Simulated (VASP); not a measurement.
VASP runs on Al (fcc) share one base input (PBE GGA, plane waves, VASP's PBE PAW potentials (set 64)) and change the settings named in each case.

### KPOINTS
```
Regular mesh
0
G
  14 14 14
```

POSCAR:
```
Al
1
    0.0000000000     2.0250000000     2.0250000000
    2.0250000000     0.0000000000     2.0250000000
    2.0250000000     2.0250000000     0.0000000000
Al
1
Direct
  0.0000000000   0.0000000000   0.0000000000
```

INCAR:
```
SYSTEM = Al
PREC = Accurate
ENCUT = 400
EDIFF = 1E-6
NELM = 100
ALGO = Normal
LREAL = .FALSE.
LASPH = .TRUE.
ISMEAR = 1
SIGMA = 0.1
GGA = PE
LWAVE = .FALSE.
LCHARG = .FALSE.
ISIF = 2
```

POTCAR, in this order: Al (PBE.64 set). Program: vasp_std.

```csv
change,E(σ→0) (eV/atom),pressure (GPa),−TS (eV)
base run,-3.7375,-0.84,0.0004
"ISMEAR = 2, SIGMA = 0.02",-3.7375,-0.86,0.0000
"ISMEAR = 0, SIGMA = 0.01",-3.7375,-0.86,0.0000
"ISMEAR = 2, SIGMA = 0.01",-3.7375,-0.86,0.0000
"ISMEAR = 2, SIGMA = 0.3",-3.7373,-0.78,-0.0004
SIGMA = 0.02,-3.7375,-0.86,0.0000
"ISMEAR = -1, SIGMA = 0.05",-3.7374,-0.78,-0.0042
"ISMEAR = -5, SIGMA removed",?,?,0.0000
"ISMEAR = -4, SIGMA removed",-3.6663,-0.84,0.0000
```

**Question.** Complete the blanks.

**Answer.** 
- ISMEAR = -5, SIGMA removed, E(σ→0) (eV/atom): -3.7399
- ISMEAR = -5, SIGMA removed, pressure (GPa): -1.15

Left out are runs that ran out of time, are held back, or changed the cell or the kind of run, fixed moments of cells without a moment, rows past the twelfth, gaps on odd meshes, pressures of charged cells and columns that move by less than the noise.

The compound is Al in the fcc structure. The cell was not relaxed at this level. The two tetrahedron rows differ from the others for numerical reasons, not physical ones. ISMEAR = -4 interpolates the bands linearly without Blöchl's corrections, which leaves its energy too high on this mesh. ISMEAR = -5 adds the corrections but is not variational in the partial occupancies of a metal, so its pressure is unreliable here.
